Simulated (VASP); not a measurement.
Mg₂Sn (space group Fm-3m): computed properties

Computed with PBE GGA with D3 dispersion (Becke-Johnson damping), VASP's PBE PAW potentials (set 64) (plane waves; VASP 6.6.1).

space group: Fm-3m (225)
cell: a = 6.703 Å, b = 6.703 Å, c = 6.703 Å, α = 90.00°, β = 90.00°, γ = 90.00°
volume per atom: 25.10 Å³/atom
band gap (over mesh and band path): none (metal, semimetal or under 0.01 eV)
band gap with spin-orbit coupling: none (metallic)
density: 3.69 g/cm³

Mg$_{2}$Sn is taken in the cubic space group Fm-3m (No. 225), Pearson symbol cF12. Lattice parameters: a = b = c = 6.703 Å, α = β = γ = 90.00°. Sn on 4a is coordinated by 8 Mg at 2.902 Å (cubic). Mg on 8c is coordinated by 4 Sn at 2.902 Å and 6 Mg at 3.351 Å. (Neighbours: up to the widest gap in distance over summed covalent radii, below 1.35, at either atom.)
(The calculation used a cell of 3 atoms; values per cell refer to that cell.)

Unless said otherwise, spin-orbit coupling is left out, though it shifts the bands of the heavy elements here.

The structure comes from a measured Mg2Sn entry (Fm-3m) of the Crystallography Open Database, whose conditions weren't checked. It was relaxed first. Symmetry was kept, so distortions that lower it aren't found.
